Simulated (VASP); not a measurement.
All values below come from LDA (Ceperley-Alder, Perdew-Zunger), VASP's LDA PAW potentials (set 64) (plane waves; VASP 6.6.1).

VASP ran on this input.

**KPOINTS**
```
Automatic
0
G
 8 8 8
0 0 0
```

INCAR:
```
ENCUT = 620
IBRION = 2
ALGO = Normal
LWAVE = .False.
NSW = 40   ! most ionic steps
SYSTEM = TiO2
SIGMA = 0.05   ! width (eV)
NELM = 100
PREC = Accurate
LCHARG = .False.
ISIF = 3
LASPH = .True.   ! aspherical one-centre terms
LREAL = .False.   ! projection in real space or not
PSTRESS = 450   ! kbar
LMAXMIX = 4   ! l cut-off of mixed one-centre charges
EDIFFG = -0.02
EDIFF = 1E-6   ! SCF stop (eV)
ISMEAR = 0   ! Gaussian
```

POSCAR:
```
TiO2
1.0
 -1.8496186908   1.8496186908   4.2125389394
  1.8496186908  -1.8496186908   4.2125389394
  1.8496186908   1.8496186908  -4.2125389394
Ti O
2 4
direct
  0.7500000000   0.2500000000   0.5000000000
  0.0000000000   0.0000000000   0.0000000000
  0.5244417883   0.0244417883   0.5000000000
  0.7744417883   0.7744417883   0.0000000000
  0.2255582117   0.2255582117   0.0000000000
  0.9755582117   0.4755582117   0.5000000000
```

POTCAR, in this order: Ti_sv O (LDA.64 set). Program: vasp_std.

Energy and stress use the plane-wave basis of the starting cell.

What does the run give for the energy per atom (σ→0), volume per atom, band gap (on the k-mesh)?

```
Property                           Value
------------------------  --------------
energy per atom (σ→0)     -9.555 eV/atom
band gap (on the k-mesh)         1.48 eV
volume per atom             9.09 Å³/atom
```

### OSZICAR
```
...
DAV:   5    -0.573276795186E+02    0.84025E-07   -0.14457E-06  2036   0.103E-02
  11 F= -.42020820E+02 E0= -.42020820E+02  d E =-.323851E-01
       N       E                     dE             d eps       ncg     rms          rms(c)
DAV:   1    -0.573318439205E+02   -0.41643E-02   -0.32157E-02  3648   0.121E+00    0.448E-02
DAV:   2    -0.573318711916E+02   -0.27271E-04   -0.65879E-04  3780   0.200E-01    0.307E-02
DAV:   3    -0.573318600807E+02    0.11111E-04   -0.47735E-05  4420   0.634E-02    0.158E-02
DAV:   4    -0.573318595299E+02    0.55072E-06   -0.94319E-06  3900   0.236E-02
  12 F= -.42020884E+02 E0= -.42020884E+02  d E =-.638314E-04
```

The compound is TiO2 in the anatase structure, one of several forms; rutile is the usual stable one at ambient pressure, and real anatase turns into denser forms well below 45 GPa. This run relaxes it under an external pressure of 45 GPa. F and E0 in the log include the pressure-volume term, while the energy in the table leaves it out. Symmetry was kept, so distortions that lower it aren't found.
